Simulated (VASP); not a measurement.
# LaCuTe2 with PBE: from relaxation to properties, part 3 of 7

Aim: relax LaCuTe2, then compute properties on the relaxed cell. The cell is invented: it takes the structure of a Materials Project entry for LuCuTe2 (space group 164 there), with some of its atoms replaced by other elements, volume scaled by an estimate. It may not be a known or stable phase.

VASP 6.6.1, plane waves and PAW; the level of theory is named at each step.

So far, gap on the k-mesh (eV): step 2 (rough relaxation of the start cell) 0.548; step 3 (relaxing cell and atoms (PBE)) 0.408. The relaxed cell has a = 4.360, c = 6.958 Å (conventional setting).

### 4. Single point with fields (PBE)

Level of this step: PBE; plane waves and PAW (La, Te, Cu); invented cell (VASP).

The relaxed cell gets a fresh self-consistent run, on a basis set for its own volume, to fix the density and to check the remaining stress.

File INCAR:

```
SYSTEM = LaCuTe2
PREC = Accurate
ENCUT = 400
EDIFF = 1E-06
NELM = 100
ISMEAR = -1
SIGMA = 0.05
LREAL = .FALSE.
ALGO = Normal
GGA = PE
NBANDS = 23
LORBIT = 11
LWAVE = .FALSE.
LCHARG = .TRUE.
ISIF = 2
LELF = .TRUE.
LVHAR = .TRUE.
```

File POSCAR:

```
LaCuTe2
1.0
    4.3602522996      0.0000000032      0.0000000000
   -2.1801256439      3.7760892194      0.0000000000
    0.0000000000      0.0000000000      6.9575258921
La Te Cu
1 2 1
Direct
    0.0000000000      0.0000000000      0.0000000000
    0.3333333300      0.6666666700      0.2880843361
    0.6666666700      0.3333333300      0.7119156639
    0.0000000000      0.0000000000      0.5000000000
```

File KPOINTS:

```
Automatic mesh
0
Gamma
6 6 4
0 0 0
```

Potentials, in the order of the species: La, Te and Cu (PBE family, release 64).

Command:

```sh
$ mpirun -np 2 vasp_std
```

Log:

```text
[banner, memory and clock lines left out]
running    2 mpi-ranks, on    1 nodes
 distrk:  each k-point on    2 cores,    1 groups
 distr:  one band on    1 cores,    2 groups

 POSCAR found type information on POSCAR LaTeCu
 POSCAR found :  3 types and       4 ions
 LDA part: xc-table for (Slater+PW92), standard interpolation
|                                                                             |
|           W    W    AA    RRRRR   N    N  II  N    N   GGGG   !!!           |
|           W    W   A  A   R    R  NN   N  II  NN   N  G    G  !!!           |
|           W    W  A    A  R    R  N N  N  II  N N  N  G       !!!           |
|           W WW W  AAAAAA  RRRRR   N  N N  II  N  N N  G  GGG   !            |
|           WW  WW  A    A  R   R   N   NN  II  N   NN  G    G                |
|           W    W  A    A  R    R  N    N  II  N    N   GGGG   !!!           |
|                                                                             |
|     The number of bands has been changed from the values supplied in        |
|     The orbitals not found in the WAVECAR file will be initialized with     |
|     random numbers, which is usually adequate. For correlated               |
|     calculations, however, you should redo the groundstate calculation.     |
|     I found NBANDS = 23. Now, NBANDS = 24.                                  |
|                                                                             |

 POSCAR, INCAR and KPOINTS ok, starting setup
 FFT: planning ... GRIDC
 FFT: planning ... GRID_SOFT
 FFT: planning ... GRID
 WAVECAR not read
 entering main loop
       N       E                     dE             d eps       ncg     rms          rms(c)
DAV:   1     0.244480311123E+03    0.24448E+03   -0.10722E+04  1160   0.141E+03
DAV:   2     0.183525388950E+02   -0.22613E+03   -0.21180E+03  1336   0.270E+02
DAV:   3    -0.173182845738E+02   -0.35671E+02   -0.33369E+02  1744   0.118E+02
DAV:   4    -0.199675774773E+02   -0.26493E+01   -0.25772E+01  2056   0.314E+01
DAV:   5    -0.201177464247E+02   -0.15017E+00   -0.14843E+00  1768   0.747E+00    0.174E+01
DAV:   6    -0.284366162206E+02   -0.83189E+01   -0.17307E+02  1952   0.239E+02    0.173E+01
DAV:   7    -0.201991781309E+02    0.82374E+01   -0.30053E+01  1576   0.865E+01    0.898E+00
DAV:   8    -0.187018604378E+02    0.14973E+01   -0.57100E+00  1928   0.321E+01    0.473E+00
DAV:   9    -0.183440065407E+02    0.35785E+00   -0.17459E+00  2040   0.226E+01    0.235E+00
DAV:  10    -0.184237864294E+02   -0.79780E-01   -0.18637E+00  1952   0.286E+01    0.261E+00
DAV:  11    -0.183319206602E+02    0.91866E-01   -0.11412E+00  1976   0.202E+01    0.140E+00
DAV:  12    -0.183353472921E+02   -0.34266E-02   -0.69664E-02  1904   0.225E+00    0.979E-01
DAV:  13    -0.183355448546E+02   -0.19756E-03   -0.24661E-03  2008   0.361E-01    0.952E-01
DAV:  14    -0.183334458432E+02    0.20990E-02   -0.19790E-02  2168   0.221E+00    0.366E-01
DAV:  15    -0.183358919378E+02   -0.24461E-02   -0.15868E-02  1984   0.266E+00    0.542E-01
DAV:  16    -0.183328433294E+02    0.30486E-02   -0.15854E-02  2080   0.251E+00    0.154E-01
DAV:  17    -0.183328962999E+02   -0.52971E-04   -0.18175E-03  1984   0.214E-01    0.962E-02
DAV:  18    -0.183328788955E+02    0.17404E-04   -0.11968E-04  1912   0.169E-01    0.708E-02
DAV:  19    -0.183328755809E+02    0.33146E-05   -0.20256E-05  1936   0.660E-02    0.546E-02
DAV:  20    -0.183328802215E+02   -0.46405E-05   -0.58005E-05  2072   0.756E-02    0.421E-02
DAV:  21    -0.183328722498E+02    0.79717E-05   -0.28660E-05  2096   0.960E-02    0.153E-02
DAV:  22    -0.183328720855E+02    0.16432E-06   -0.58933E-06  1656   0.205E-02
   1 F= -.18332872E+02 E0= -.18332412E+02  d E =-.919642E-03
```

Run time: 18 s. Hardware: 2 MPI ranks of Intel Xeon 6975P-C (Granite Rapids), shared host; peak memory 0.35 GiB; 35 s of CPU time.

From OUTCAR (step 4):

```text
  LATTYP: Found a hexagonal cell.
 ALAT       =     4.3602522996
 C/A-ratio  =     1.5956704828

The static configuration has the point symmetry D_3d.

 Found     24 irreducible k-points:

   k-points           NKPTS =     24   k-points in BZ     NKDIM =     24   number of bands    NBANDS=     24

   ENCUT  =  400.0 eV  29.40 Ry    5.42 a.u.   7.11  7.11 11.35*2*pi/ulx,y,z

   NELECT =      34.0000    total number of electrons

 E-fermi :   6.7551

 k-point     1 :       0.0000    0.0000    0.0000
  band No.  band energies     occupation
    ...
     13       5.7364      2.00000
     14       5.7364      2.00000
     15       5.8797      2.00000
     16       5.8797      2.00000
     17       6.1546      1.99999
     18       8.4370      0.00000
     19       8.5079      0.00000
     20       8.7002      0.00000
     21       8.7056      0.00000
     22       8.7056      0.00000
    ...

 k-point     2 :       0.1667    0.0000    0.0000
  band No.  band energies     occupation
    ...
     13       4.9670      2.00000
     14       5.1515      2.00000
     15       5.4994      2.00000
     16       5.9235      2.00000
     17       6.3710      1.99908
     18       7.8843      0.00000
     19       8.3941      0.00000
     20       8.5684      0.00000
     21       8.6770      0.00000
     22       8.7262      0.00000
    ...

  Total       -0.0605123     -0.0605123     -0.0075354     -0.0000000      0.0000000      0.0000000
  in kB       -0.8463408     -0.8463408     -0.1053919     -0.0000001      0.0000000      0.0000000
  external PRESSURE =      -0.5993578 kB  Pullay stress =       0.0000000 kB

  energy-cutoff  :      400.00
  volume of cell :      114.55
      direct lattice vectors                 reciprocal lattice vectors
     4.360252300  0.000000003  0.000000000     0.229344527  0.132412095  0.000000000
    -2.180125644  3.776089219  0.000000000    -0.000000000  0.264824251  0.000000000
     0.000000000  0.000000000  6.957525892     0.000000000  0.000000000  0.143729253

 POSITION                                       TOTAL-FORCE (eV/Angst)
 -----------------------------------------------------------------------------------
      0.00000      0.00000      0.00000         0.000000      0.000000      0.000000
      0.00000      2.51739      2.00435         0.000000     -0.000000      0.002002
      2.18013      1.25870      4.95317        -0.000000      0.000000     -0.002002
      0.00000      0.00000      3.47876         0.000000      0.000000      0.000000
 -----------------------------------------------------------------------------------
    total drift:                               -0.000000     -0.000000      0.000000

  FREE ENERGIE OF THE ION-ELECTRON SYSTEM (eV)
  ---------------------------------------------------
  free  energy   TOTEN  =       -18.3328720855 eV

  energy  without entropy=      -18.3319524439  energy(sigma->0) =      -18.33241226

 total charge
# of ion       s       p       d       f       tot
--------------------------------------------------
    1        2.015   5.655   0.677   0.158   8.504
    2        1.358   2.040   0.028   0.000   3.426
    3        1.358   2.040   0.028   0.000   3.426
    4        0.304   0.207   9.279   0.000   9.789
--------------------------------------------------
tot          5.034   9.942  10.012   0.158  25.146

[... 3 parts as in an earlier step ...]

[... 6 further parts left out ...]
```

This step gave:

- SCF cycles: 22
- bands: 24
- pressure: -0.05994 GPa
- gap on the k-mesh: 0.4072 eV
- least direct gap on the k-mesh: 0.4275 eV

Valence electrons inside each PAW sphere by angular momentum. Sphere charges, by row:

```csv
atom,s (e),p (e),d (e),f (e),tot (e)
La1,2.015,5.655,0.677,0.158,8.504
Te2,1.358,2.04,0.028,0,3.426
Te3,1.358,2.04,0.028,0,3.426
Cu4,0.304,0.207,9.279,0,9.789
```

Electrostatic potential energy in the ac plane at fractional y = 0.000, with atoms of La and Cu within 0.2 Å of it. With pseudopotentials it is smooth inside the atoms' cores, unlike the true potential.

Ten even steps from '_' (-84 eV) to '@' (3 eV), each cell a mean:
```
____--##%%@@@@@@@@@@%%**..__
__::++%%@@@@@@@@@@@@%%##==..
++**%%%%@@@@@@@@@@@@@@%%##**
%%%%@@@@@@@@@@@@@@@@@@@@%%%%
@@@@@@@@@@@@@@@@@@@@@@@@@@@@
@@@@@@@@@@@@@@@@@@@@@@@@@@@@
@@@@@@@@@@@@@@@@@@@@@@@@@@@@
@@@@@@@@@@@@@@@@@@@@@@@@@@@@
**##%%@@@@@@@@@@@@@@@@@@%%##
==++##@@@@@@@@@@@@@@@@%%**++
--==**%%@@@@@@@@@@@@@@%%++==
==++**@@@@@@@@@@@@@@@@%%**==
++**%%@@@@@@@@@@@@@@@@@@##**
%%%%@@@@@@@@@@@@@@@@@@@@@@%%
@@@@@@@@@@@@@@@@@@@@@@@@@@@@
@@@@@@@@@@@@@@@@@@@@@@@@@@@@
@@@@@@@@@@@@@@@@@@@@@@@@@@@@
%%@@@@@@@@@@@@@@@@@@@@@@@@%%
####%%@@@@@@@@@@@@@@@@@@%%##
::==**%%@@@@@@@@@@@@@@%%++--
____==##@@@@@@@@@@@@%%**::__
____::**%%@@@@@@@@@@%%++____
```
Columns run along a (4.4 Å; values clipped at the 3rd and 97th percentile), rows up along c (7.0 Å). Atoms in or near the plane, at fractional coordinates: La at (0.00, 0.00), Cu at (0.00, 0.50).

Valence density in the ac plane at fractional y = 0.000, with atoms of La and Cu within 0.2 Å of it. It is the smooth field of the valence electrons, not physical close to the nuclei.

Ten steps, logarithmic in the rise over the least value, from '_' (0 e/Å³) to '@' (16 e/Å³), each cell a mean:
```
--==++--..__________::==++==
++++==::..__________..--==++
====::..____________..::--==
::::..______......____....::
__________..........________
________............________
________............________
::....____..........__......
++==::..______________..--==
%%##==..____________..::++%%
@@%%++::____________..::##@@
@@%%==::____________..::**%%
**++::..____________....--**
--::....__..........__....::
....____............______..
________............________
__________..........________
....______........______....
----::..______________..::--
++==--::..__________..--==++
==++==--..__________::==++==
__==++--..__________::==++--
```
Columns run along a (4.4 Å), rows up along c (7.0 Å). Atoms in or near the plane, at fractional coordinates: La at (0.00, 0.00), Cu at (0.00, 0.50).

ELF in the ac plane at fractional y = 0.000, with atoms of La and Cu within 0.2 Å of it. It is the smooth field of the valence electrons, not physical close to the nuclei.

Ten even steps from '0' (0.00) to '9' (0.86), each cell a mean:
```
68983111115997
99962133213899
99631366521479
43213688752124
10125788874110
11246889885311
22246888875322
21124778764211
11113455542111
00111222221110
00111111111100
00111111111100
01112344432111
11124677753211
22235788875322
11246889875321
00136889875210
22114788863112
87422467631267
99851245312699
79972112114998
37983011015996
```
Columns run along a (4.4 Å), rows up along c (7.0 Å). Atoms in or near the plane, at fractional coordinates: La at (0.00, 0.00), Cu at (0.00, 0.50).

In this run the pressure is -0.06 GPa, small enough to go on.

### 5. Band structure (PBE)

The mesh alone shows little of the dispersion and can miss band extrema, so KPOINTS_OPT adds a path through the symmetry points after the self-consistent cycle.

File INCAR:

```
SYSTEM = LaCuTe2
PREC = Accurate
ENCUT = 400
EDIFF = 1E-06
NELM = 100
ISMEAR = -1
SIGMA = 0.05
LREAL = .FALSE.
ALGO = Normal
GGA = PE
NBANDS = 31
LORBIT = 11
LWAVE = .FALSE.
LCHARG = .FALSE.
KPAR = 2
```

POSCAR is that of step 4.

KPOINTS is that of step 4.

File KPOINTS_OPT:

```
Line mode
16
Line-mode
Reciprocal
  0.00000000   0.00000000   0.00000000 GAMMA
  0.50000000   0.00000000   0.00000000 M

  0.50000000   0.00000000   0.00000000 M
  0.33333333   0.33333333   0.00000000 K

  0.33333333   0.33333333   0.00000000 K
  0.00000000   0.00000000   0.00000000 GAMMA

  0.00000000   0.00000000   0.00000000 GAMMA
  0.00000000   0.00000000   0.50000000 A

  0.00000000   0.00000000   0.50000000 A
  0.50000000   0.00000000   0.50000000 L

  0.50000000   0.00000000   0.50000000 L
  0.33333333   0.33333333   0.50000000 H

  0.33333333   0.33333333   0.50000000 H
  0.00000000   0.00000000   0.50000000 A

  0.50000000   0.00000000   0.50000000 L
  0.50000000   0.00000000   0.00000000 M

  0.33333333   0.33333333   0.00000000 K
  0.33333333   0.33333333   0.50000000 H
```

Command:

```sh
$ mpirun -np 2 vasp_std
```

Log:

```text
[... set-up lines as in an earlier step ...]
 entering main loop
       N       E                     dE             d eps       ncg     rms          rms(c)
DAV:   1     0.243022762210E+03    0.24302E+03   -0.10264E+04  1512   0.109E+03
DAV:   2     0.155628830513E+02   -0.22746E+03   -0.20283E+03  1610   0.223E+02
DAV:   3    -0.175946536374E+02   -0.33158E+02   -0.30029E+02  1884   0.975E+01
DAV:   4    -0.200549429325E+02   -0.24603E+01   -0.24178E+01  2569   0.262E+01
DAV:   5    -0.201259535101E+02   -0.71011E-01   -0.70816E-01  2301   0.425E+00    0.174E+01
DAV:   6    -0.292015134697E+02   -0.90756E+01   -0.97958E+01  2171   0.185E+02    0.169E+01
DAV:   7    -0.202049386434E+02    0.89966E+01   -0.25858E+01  2110   0.658E+01    0.850E+00
DAV:   8    -0.186286470550E+02    0.15763E+01   -0.36559E+00  2102   0.267E+01    0.444E+00
DAV:   9    -0.182924517700E+02    0.33620E+00   -0.17774E+00  2380   0.244E+01    0.139E+00
DAV:  10    -0.183612918207E+02   -0.68840E-01   -0.49912E-01  2417   0.522E+00    0.155E+00
DAV:  11    -0.183365681155E+02    0.24724E-01   -0.46767E-02  2377   0.408E+00    0.917E-01
DAV:  12    -0.183371141161E+02   -0.54600E-03   -0.54594E-03  1809   0.353E-01    0.759E-01
DAV:  13    -0.183327117234E+02    0.44024E-02   -0.12684E-02  2165   0.256E+00    0.126E-01
DAV:  14    -0.183330078309E+02   -0.29611E-03   -0.46778E-03  2379   0.594E-01    0.186E-01
DAV:  15    -0.183328961655E+02    0.11167E-03   -0.35943E-04  2419   0.315E-01    0.172E-01
DAV:  16    -0.183328994668E+02   -0.33013E-05   -0.62022E-05  2076   0.441E-02    0.865E-02
DAV:  17    -0.183328712925E+02    0.28174E-04   -0.76051E-05  2299   0.199E-01    0.118E-02
DAV:  18    -0.183328729783E+02   -0.16858E-05   -0.22588E-05  2340   0.364E-02    0.224E-02
DAV:  19    -0.183328718141E+02    0.11642E-05   -0.55191E-06  1684   0.441E-02    0.381E-03
DAV:  20    -0.183328718116E+02    0.24693E-08   -0.78201E-07   891   0.191E-02
   1 F= -.18332872E+02 E0= -.18332412E+02  d E =-.919465E-03
 Start KPOINTS_OPT (optional k-point list driver)
k-point batch [1-24\144]
       N       E                     dE             ncg
DAV:   1     0.603257529459E+04   -0.74947E+04     1496
DAV:   2     0.250682539359E+03   -0.57819E+04     1551
DAV:   3    -0.627034246593E+03   -0.87772E+03     1939
DAV:   4    -0.687461567563E+03   -0.60427E+02     2480
DAV:   5    -0.689605405009E+03   -0.21438E+01     2302
DAV:   6    -0.689721968906E+03   -0.11656E+00     2609
DAV:   7    -0.689725035083E+03   -0.30662E-02     2365
DAV:   8    -0.689725196487E+03   -0.16140E-03     2450
DAV:   9    -0.689725201303E+03   -0.48162E-05     1737
DAV:  10    -0.689725201609E+03   -0.30608E-06     1187
[...]
k-point batch [121-144\144]
       N       E                     dE             ncg
DAV:   1     0.567833912754E+04   -0.16560E+05     1504
DAV:   2     0.918482176678E+02   -0.55865E+04     1564
DAV:   3    -0.722758158358E+03   -0.81461E+03     1937
DAV:   4    -0.777150009634E+03   -0.54392E+02     2538
DAV:   5    -0.778881460597E+03   -0.17315E+01     2267
DAV:   6    -0.778985137808E+03   -0.10368E+00     2569
DAV:   7    -0.778987703776E+03   -0.25660E-02     2345
DAV:   8    -0.778987856381E+03   -0.15260E-03     2480
DAV:   9    -0.778987860492E+03   -0.41110E-05     1634
DAV:  10    -0.778987860784E+03   -0.29182E-06     1257
```

The job ended after 60 s (2 MPI ranks; peak memory 0.53 GiB).

From OUTCAR (step 5):

```text
   k-points           NKPTS =     24   k-points in BZ     NKDIM =     24   number of bands    NBANDS=     31

   NELECT =      34.0000    total number of electrons

 E-fermi :   6.7550

 k-point     1 :       0.0000    0.0000    0.0000
  band No.  band energies     occupation
    ...
     13       5.7362      2.00000
     14       5.7362      2.00000
     15       5.8799      2.00000
     16       5.8799      2.00000
     17       6.1548      1.99999
     18       8.4370      0.00000
     19       8.5082      0.00000
     20       8.6998      0.00000
     21       8.7057      0.00000
     22       8.7057      0.00000
    ...

  Total       -0.0382702     -0.0382702      0.0150280     -0.0000000     -0.0000000      0.0000000
  in kB       -0.5352571     -0.5352571      0.2101863     -0.0000001     -0.0000000      0.0000000
  external PRESSURE =      -0.2867760 kB  Pullay stress =       0.0000000 kB

 POSITION                                       TOTAL-FORCE (eV/Angst)
 -----------------------------------------------------------------------------------
      0.00000      0.00000      0.00000        -0.000000     -0.000000      0.000000
      0.00000      2.51739      2.00435         0.000000      0.000000      0.001294
      2.18013      1.25870      4.95317         0.000000     -0.000000     -0.001294
      0.00000      0.00000      3.47876        -0.000000     -0.000000      0.000000
 -----------------------------------------------------------------------------------
    total drift:                               -0.000000     -0.000000      0.000000

  FREE ENERGIE OF THE ION-ELECTRON SYSTEM (eV)
  ---------------------------------------------------
  free  energy   TOTEN  =       -18.3328718116 eV

  energy  without entropy=      -18.3319523465  energy(sigma->0) =      -18.33241208

[... 8 parts as in an earlier step ...]

[... 8 further parts left out ...]
```

Spin-orbit coupling is off here; with elements this heavy it splits and shifts levels by tenths of an eV or more.

Numbers from this step:

```
SCF cycles                        : 20
bands                             : 31
pressure                          : -0.02868 GPa
least gap on mesh and path        : 0.4072 eV
least direct gap on mesh and path : 0.4275 eV
```

Electronic bands along the path, in eV, zero at the valence-band top; v1 is the highest filled band, c1 the lowest empty one:

```
          point     v4     v3     v2     v1    c1    c2    c3    c4
              Γ  -0.82  -0.67  -0.67  -0.40  1.88  1.96  2.15  2.15
0.47 of the way  -1.55  -1.21  -0.63  -0.33  0.99  1.85  2.01  2.14
              M  -1.76  -1.76  -1.11  -0.67  0.45  1.98  2.08  2.14
0.53 of the way  -1.68  -1.61  -0.97  -0.69  1.21  1.98  2.00  2.16
              K  -1.63  -1.63  -0.81  -0.81  1.55  1.95  1.95  2.18
0.47 of the way  -1.70  -1.37  -0.91  -0.20  1.31  1.50  2.11  2.18
              Γ  -0.82  -0.67  -0.67  -0.40  1.88  1.96  2.15  2.15
0.53 of the way  -1.38  -1.36  -0.19  -0.19  1.63  1.91  1.91  1.95
              A  -1.66  -1.66   0.00   0.00  1.44  1.76  1.76  1.96
0.47 of the way  -1.59  -1.42  -0.77  -0.20  0.86  1.71  2.05  2.14
              L  -1.76  -1.75  -0.09  -0.02  0.41  1.39  2.11  2.13
0.53 of the way  -1.71  -1.63  -0.69  -0.49  1.04  1.74  2.03  2.06
              H  -1.63  -1.63  -0.82  -0.82  1.74  1.74  1.81  2.08
0.47 of the way  -1.54  -1.41  -0.86  -0.61  1.15  1.58  2.07  2.07
              A  -1.66  -1.66   0.00   0.00  1.44  1.76  1.76  1.96
      jump to L  -1.76  -1.75  -0.09  -0.02  0.41  1.39  2.11  2.13
0.53 of the way  -1.76  -1.75  -0.74  -0.37  0.46  1.78  2.09  2.12
              M  -1.76  -1.76  -1.11  -0.67  0.45  1.98  2.08  2.14
      jump to K  -1.63  -1.63  -0.81  -0.81  1.55  1.95  1.95  2.18
0.47 of the way  -1.63  -1.63  -0.81  -0.81  1.68  1.86  1.86  2.14
              H  -1.63  -1.63  -0.82  -0.82  1.74  1.74  1.81  2.08
```

Of the projections kept (La, Te, Cu), the largest for each band there; the rest of the weight can lie on other orbitals:

```
point       v4       v3       v2       v1       c1       c2       c3       c4
    Γ  Cu 0.59  Te 0.81  Te 0.81  Te 0.77  La 0.64  La 0.98  Cu 0.46  La 0.87
    M  Cu 1.00  Cu 0.99  Cu 0.77  Cu 0.61  Cu 0.39  La 0.98  La 0.99  La 0.98
    K  Cu 0.95  Cu 0.95  Cu 0.64  Cu 0.64  La 0.81  La 0.94  La 0.94  La 0.99
    Γ  Cu 0.59  Te 0.81  Te 0.81  Te 0.77  La 0.64  La 0.98  Cu 0.46  La 0.87
    A  Te 0.69  Te 0.69  Cu 0.44  Cu 0.44  La 0.57  La 0.86  La 0.86  La 0.99
    L  Cu 1.00  Cu 0.99  Te 0.46  Te 0.46  La 0.81  La 0.60  La 0.99  La 0.97
```

The path finds the gap of the mesh within 0.02 eV, so the mesh comes close to both band edges.

(Part 3 of 7 ends here.)

[Lines on the potential files, build, host, timing and source positions are cut from VASP's logs without a mark.]

[Logs are printed without paths, hosts, clocks, repeated set-up lines and the standing remarks that a program may print on its own settings, such as how far it seeks lower states.]

[Hosts, paths, dates, database ids (printed as entryN), source tags and the programs' standing remarks are cut or masked in the printed files.]

[A measured line is paired with the nearest computed mode of its activity, which favours agreement.]

[In band tables of VASP the shares of atoms and orbitals are scaled to a sum of 1 inside the atoms' spheres.]
